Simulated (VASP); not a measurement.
# ThP (Cmcm) in VASP: notebook

Runs on ThP. Level: PBEsol. Tasks: single point.

Everything below comes from runs of VASP 6.6.1. Logs are shortened: lines on timing, memory, paths and dates and some standing lists are left out, and cuts for length are marked.

## (1) The cell of the first run

It takes space group Cmcm (No. 63, orthorhombic). The conventional cell has a = 4.340 Å, b = 11.468 Å, c = 4.276 Å, α = 90.00°, β = 90.00°, γ = 90.00°. Th (site symmetry m2m) has 7 P at 3.19 to 3.33 Å and 10 Th at 3.88 to 4.34 Å within 4.4 Å. Within 3.4 Å of P (site symmetry m2m) lie 2 P at 2.59 Å and 7 Th at 3.19 to 3.33 Å.

## (2) Single point, PBEsol

INCAR reads:

```
SYSTEM = ThP
ALGO = Normal
EDIFF = 1E-6
ENCUT = 520
GGA = PS
ISIF = 2
ISMEAR = 0
LASPH = .TRUE.
LCHARG = .FALSE.
LREAL = .FALSE.
LWAVE = .FALSE.
NBANDS = 25
NELM = 100
PREC = Accurate
SIGMA = 0.05
```

KPOINTS reads:

```
k-points
0
G
  6 6 4
  0 0 0
```

POSCAR reads:

```
ThP
1.0
    2.1699693299     -5.7342215521      0.0000000000
    2.1699693299      5.7342215521      0.0000000000
    0.0000000000      0.0000000000      4.2764031937
Th P
2 2
Direct
    0.8547500000      0.1452500000      0.2500000000
    0.1452500000      0.8547500000      0.7500000000
    0.5640000000      0.4360000000      0.2500000000
    0.4360000000      0.5640000000      0.7500000000
```

Potentials or basis: VASP PAW PBE potentials, release 64 (Th, P).

Command:

```sh
$ cat potpaw_PBE.64/Th/POTCAR potpaw_PBE.64/P/POTCAR > POTCAR
$ mpirun -np 1 vasp_std > vasp.out
```

OUTCAR:

```text
SYSTEM = ThP
   EDIFF = 1E-6
   ENCUT = 520
   GGA = PS
   ISIF = 2
   ISMEAR = 0
   LASPH = .TRUE.
   LREAL = .FALSE.
   NELM = 100
   PREC = Accurate

 ion  position               nearest neighbor table
   1  0.855  0.145  0.250-   4 3.19   4 3.19   4 3.19   4 3.19   3 3.24   3 3.24   3 3.33
   2  0.145  0.855  0.750-   3 3.19   3 3.19   3 3.19   3 3.19   4 3.24   4 3.24   4 3.33
   3  0.564  0.436  0.250-   4 2.59   4 2.59   2 3.19   2 3.19   2 3.19   2 3.19   1 3.24   1 3.24
                             1 3.33
   4  0.436  0.564  0.750-   3 2.59   3 2.59   1 3.19   1 3.19   1 3.19   1 3.19   2 3.24   2 3.24
                             2 3.33

  LATTYP: Found a base centered orthorhombic cell.
 ALAT       =     4.3399386598
 B/A-ratio  =     2.6425357599
 C/A-ratio  =     0.9853602848

  Lattice vectors:

 A1 = (   2.1699693299,  -5.7342215521,   0.0000000000)
 A2 = (   2.1699693299,   5.7342215521,   0.0000000000)
 A3 = (   0.0000000000,   0.0000000000,   4.2764031937)

Analysis of symmetry for initial positions (statically):
=====================================================================
 Subroutine PRICEL returns:
 Original cell was already a primitive cell.

 Routine SETGRP: Setting up the symmetry group for a
 base centered orthorhombic supercell.

 Subroutine GETGRP returns: Found  8 space group operations
 (whereof  4 operations were pure point group operations)
 out of a pool of  8 trial point group operations.

The static configuration has the point symmetry C_2h.
 The point group associated with its full space group is D_2h.

Analysis of symmetry for dynamics (positions and initial velocities):
=====================================================================
 Subroutine PRICEL returns:
 Original cell was already a primitive cell.

 Routine SETGRP: Setting up the symmetry group for a
 base centered orthorhombic supercell.

 Subroutine GETGRP returns: Found  8 space group operations
 (whereof  4 operations were pure point group operations)
 out of a pool of  8 trial point group operations.

The dynamic configuration has the point symmetry C_2h.
 The point group associated with its full space group is D_2h.

 Subroutine INISYM returns: Found  8 space group operations
 (whereof  4 operations are pure point group operations),
 and found     1 'primitive' translations

----------------------------------------------------------------------------------------

[... 95 lines left out ...]
   NELM   =    100;   NELMIN=  2; NELMDL= -5     # of ELM steps
   EDIFF  = 0.1E-05   stopping-criterion for ELM
   LREAL  =      F    real-space projection
   EDIFFG = 0.1E-04   stopping-criterion for IOM
   NSW    =      0    number of steps for IOM
   IBRION =     -1    ionic relax: 0-MD 1-quasi-New 2-CG
   NFREE  =      0    steps in history (QN), initial steepest desc. (CG)
   ISIF   =      2    stress and relaxation
   ISYM   =      2    0-nonsym 1-usesym 2-fastsym
   POTIM  = 0.5000    time-step for ionic-motion
   TEBEG  =    0.0;   TEEND  =   0.0 temperature during run
   PSTRESS=    0.0 pullay stress
   NELECT =      34.0000    total number of electrons
   NUPDOWN=      -1.0000    fix difference up-down
   EMIN   =  10.00;   EMAX   =-10.00  energy-range for DOS
   EFERMI =   0.00;   METHOD = LEGACY
   ISMEAR =     0;   SIGMA  =   0.05  broadening in eV -4-tet -1-fermi 0-gaus
   EFERMI_NEDOS =   21; number of points for ismear=-14 and -15
   IALGO  =     38    algorithm
   IMIX   =      4    mixing-type and parameters
     AMIX     =   0.40;   BMIX     =  1.00
     AMIX_MAG =   1.60;   BMIX_MAG =  1.00
  volume/ion in A,a.u.               =      26.61       179.54
  Fermi-wavevector in a.u.,A,eV,Ry     =   1.119152  2.114890 17.041300  1.252500
  Thomas-Fermi vector in A             =   2.255788
   LORBIT       =      0    0 simple, 1 ext, 2 COOP (PROOUT), +10 PAW based schemes
   GGA     = PS    functional components
   LHFCALC =     F    Hartree Fock is set to
   AEXX    =    0.0000 exact exchange contribution
   IVDW    =     0    specifies the selected vdW correction
   LEPSILON=     F    determine dielectric tensor
   LRPA    =     F    only Hartree local field effects (RPA)
 non-spin polarized calculation
 Gauss-broadening in eV      SIGMA  =   0.05
  energy-cutoff  :      520.00
  volume of cell :      106.42
 maximum number of plane-waves:      2892
 NGX is ok and might be reduce to    48
   NGX = 23   NGY = 23   NGZ = 15

 number of electron      34.0000000 magnetization

 Free energy of the ion-electron system (eV)
  ---------------------------------------------------
  ext. energy  EPLUGINS =         0.00000000
  ---------------------------------------------------
  free energy    TOTEN  =       -30.79702866 eV

  energy without entropy =      -30.79041514  energy(sigma->0) =      -30.79372190

 E-fermi :   7.0378     XC(G=0): -10.5389

 val. band max:        7.0287449981   @ k =   0.3333   0.1667   0.0000
 cond. band min:       7.0504194718   @ k =  -0.3333   0.1667   0.2500
 fundamental gap:      0.0216744737
 Fermi energy:         7.0378269705

 k-point     1 :       0.0000    0.0000    0.0000
  band No.  band energies     occupation
      1     -33.0295      2.00000
      2     -32.9554      2.00000
      3     -11.3159      2.00000
      4     -10.9062      2.00000
      5     -10.8365      2.00000
      6     -10.6291      2.00000
[... 661 lines left out ...]
     24       8.9567      0.00000
     25       9.1220      0.00000

 [... further k-points ...]

------------------------ aborting loop because EDIFF is reached ----------------------------------------

  FORCE on cell =-STRESS in cart. coord.  units (eV):
  Direction    XX          YY          ZZ          XY          YZ          ZX
  --------------------------------------------------------------------------------------
  -------------------------------------------------------------------------------------
  Total      -12.4438395    -10.7726354     -4.3373141      0.0000000     -0.0000000      0.0000000
  in kB     -187.3390340   -162.1794554    -65.2972294      0.0000000     -0.0000000      0.0000000
  external PRESSURE =    -138.2719063 kB  Pullay stress =       0.0000000 kB

 VOLUME and BASIS-vectors are now :
 -----------------------------------------------------------------------------
  energy-cutoff  :      520.00
  volume of cell :      106.42
      direct lattice vectors                 reciprocal lattice vectors
     2.169969330 -5.734221552  0.000000000     0.230418003 -0.087195794  0.000000000
     2.169969330  5.734221552  0.000000000     0.230418003  0.087195794  0.000000000
     0.000000000  0.000000000  4.276403194     0.000000000  0.000000000  0.233841374

 POSITION                                       TOTAL-FORCE (eV/Angst)
 -----------------------------------------------------------------------------------
      2.16997     -4.06843      1.06910         0.000000     -0.954820      0.000000
      2.16997      4.06843      3.20730         0.000000      0.954820     -0.000000
      2.16997     -0.73398      1.06910         0.000000     -1.068266     -0.000000
      2.16997      0.73398      3.20730         0.000000      1.068266     -0.000000
 -----------------------------------------------------------------------------------
    total drift:                               -0.000000     -0.000000     -0.000000

  FREE ENERGIE OF THE ION-ELECTRON SYSTEM (eV)
  ---------------------------------------------------
  free  energy   TOTEN  =       -30.7970286571 eV

  energy  without entropy=      -30.7904151428  energy(sigma->0) =      -30.79372190
```

OSZICAR:

```text
N       E                     dE             d eps       ncg     rms          rms(c)
DAV:   1     0.324653347485E+03    0.32465E+03   -0.13794E+04  1950   0.124E+03
DAV:   2     0.132530181410E+02   -0.31140E+03   -0.30450E+03  2398   0.314E+02
DAV:   3    -0.301835574880E+02   -0.43437E+02   -0.42525E+02  2990   0.109E+02
DAV:   4    -0.333436366466E+02   -0.31601E+01   -0.31444E+01  3427   0.263E+01
DAV:   5    -0.334260627317E+02   -0.82426E-01   -0.82372E-01  2940   0.433E+00    0.333E+01
DAV:   6    -0.309895872555E+02    0.24365E+01   -0.85893E+00  2752   0.118E+01    0.243E+01
DAV:   7    -0.308209000459E+02    0.16869E+00   -0.35250E+00  3170   0.914E+00    0.132E+01
DAV:   8    -0.308286649709E+02   -0.77649E-02   -0.31963E-01  2896   0.257E+00    0.170E+00
DAV:   9    -0.307976100898E+02    0.31055E-01   -0.10950E-01  2683   0.169E+00    0.140E+00
DAV:  10    -0.307975717312E+02    0.38359E-04   -0.25070E-02  3420   0.829E-01    0.853E-01
DAV:  11    -0.307970580637E+02    0.51367E-03   -0.43928E-03  2924   0.332E-01    0.270E-01
DAV:  12    -0.307970276584E+02    0.30405E-04   -0.35479E-04  3300   0.106E-01    0.117E-01
DAV:  13    -0.307970291252E+02   -0.14667E-05   -0.24175E-05  2939   0.268E-02    0.228E-02
DAV:  14    -0.307970286571E+02    0.46806E-06   -0.21951E-06  2259   0.584E-03
   1 F= -.30797029E+02 E0= -.30793722E+02  d E =-.661351E-02
```

stdout:

```text
POSCAR found type information on POSCAR ThP
 POSCAR found :  2 types and       4 ions
 scaLAPACK will be used
 -----------------------------------------------------------------------------
|                                                                             |
|                                                                             |
|     You enforced a specific xc type in the INCAR file but a different       |
|     I HOPE YOU KNOW WHAT YOU ARE DOING!                                     |
|                                                                             |
 -----------------------------------------------------------------------------

 LDA part: xc-table for (Slater+PW92), standard interpolation
 POSCAR, INCAR and KPOINTS ok, starting setup
 FFT: planning ... GRIDC
 FFT: planning ... GRID_SOFT
 FFT: planning ... GRID
 WAVECAR not read
 entering main loop
```

It took 93 s on 1 thread of Intel Xeon Platinum 8488C (Sapphire Rapids), shared host; peak memory 0.32 GiB.

What came out:

| Property | Result |
| --- | --- |
| Free energy | -30.7970 eV |
| Pressure | -13.8 GPa |
| Largest force | 1.068 eV/Å |
| Band gap on the k mesh | zero (bands 17 and 18 overlap by 1.13 eV) |

Forces on the atoms (eV/Å):
```
Th   0.000 -0.955  0.000
Th   0.000  0.955  0.000
P    0.000 -1.068  0.000
P    0.000  1.068  0.000
```

Levels at points of the mesh, in eV from the Fermi level:
```
           k point  band 14  band 15  band 16  band 17  band 18  band 19  band 20  band 21
(0.00, 0.00, 0.00)    -2.64    -0.88    -0.48    -0.28    -0.14     0.33     0.71     1.16
(0.50, 0.00, 0.00)    -3.06    -1.47    -1.25     0.02     0.31     0.64     0.92     1.19
(0.50, 0.50, 0.00)    -3.24    -1.77    -0.98     0.31     0.38     0.68     0.73     1.08
(0.00, 0.00, 0.50)    -3.25    -1.43    -1.43     0.80     0.80     1.18     1.18     1.49
(0.50, 0.00, 0.50)    -3.17    -0.40    -0.40     0.60     0.60     1.27     1.27     1.68
(0.50, 0.50, 0.50)    -2.91    -1.16    -1.16    -0.26    -0.26     0.35     0.35     1.36
```

Caveat: the k points lie up to 0.37 Å⁻¹ apart, too coarse for converged energies and pressures of a metal; the PAW data sets were made with another functional, which shifts forces and pressure a little; spin-orbit coupling is left out, which moves the levels of the heavy elements.

## (3) Single point, PBEsol

INCAR reads:

```
ALGO = Normal ; EDIFF = 1E-6
ENCUT = 520 ; GGA = PS
ISIF = 2 ; ISMEAR = 0
LASPH = True ; LCHARG = False
LREAL = False ; LWAVE = False
NBANDS = 25 ; NELM = 100
PREC = Accurate ; SIGMA = 0.05
```

KPOINTS reads:

```
k-points
0
Gamma
  6 6 4
```

POSCAR reads:

```
ThP
1.0
    2.0084523492     -6.2301876233      0.0000000000
    2.0084523492      6.2301876233      0.0000000000
    0.0000000000      0.0000000000      4.2524973467
Th P
2 2
Direct
    0.8619636267      0.1380363733      0.2500000000
    0.1380363733      0.8619636267      0.7500000000
    0.6249184030      0.3750815970      0.2500000000
    0.3750815970      0.6249184030      0.7500000000
```

Potentials or basis: VASP PAW PBE potentials, release 64 (Th, P).

Command:

```sh
$ cat potpaw_PBE.64/Th/POTCAR potpaw_PBE.64/P/POTCAR > POTCAR
$ mpirun -np 1 vasp_std > vasp.out
```

It took 2.1 min on 1 thread of Intel Xeon Platinum 8488C (Sapphire Rapids), shared host; peak memory 0.34 GiB.

The run converged. Its results:

```
Free energy            : -32.6195 eV
Pressure               : -6.6 GPa
Largest force          : 0.005 eV/Å
Band gap on the k mesh : zero (bands 17 and 18 overlap by 1.84 eV)
```

Forces on the atoms (eV/Å):
```
Th   0.000  0.000  0.000
Th   0.000  0.000  0.000
P    0.000  0.005  0.000
P    0.000 -0.005  0.000
```

Stress tensor (GPa, compression positive):
```
-6.56  0.00  0.00
 0.00 -6.39  0.00
 0.00  0.00 -6.72
```

Levels at points of the mesh, in eV from the Fermi level:
| k point | band 14 | band 15 | band 16 | band 17 | band 18 | band 19 | band 20 | band 21 |
| --- | --- | --- | --- | --- | --- | --- | --- | --- |
| (0.00, 0.00, 0.00) | -1.69 | -1.51 | -1.40 | -1.30 | -0.82 | -0.12 | 0.51 | 1.43 |
| (0.50, 0.00, 0.00) | -3.66 | -3.23 | -1.66 | 0.45 | 0.77 | 1.18 | 1.21 | 1.44 |
| (0.50, 0.50, 0.00) | -1.81 | -1.46 | -1.39 | -1.39 | -0.39 | 0.65 | 1.07 | 1.17 |
| (0.00, 0.00, 0.50) | -2.99 | -2.74 | -2.74 | 0.74 | 0.74 | 1.24 | 1.24 | 1.56 |
| (0.50, 0.00, 0.50) | -2.05 | -1.69 | -1.69 | -0.48 | -0.48 | 0.89 | 0.89 | 1.85 |
| (0.50, 0.50, 0.50) | -3.00 | -2.89 | -2.89 | 0.92 | 0.92 | 1.23 | 1.23 | 1.32 |

Caveat: the k points lie up to 0.37 Å⁻¹ apart, too coarse for converged energies and pressures of a metal; the PAW data sets were made with another functional, which shifts forces and pressure a little; spin-orbit coupling is left out, which moves the levels of the heavy elements.

The gap in the log of VASP goes by the Fermi energy; the results here count the filled bands.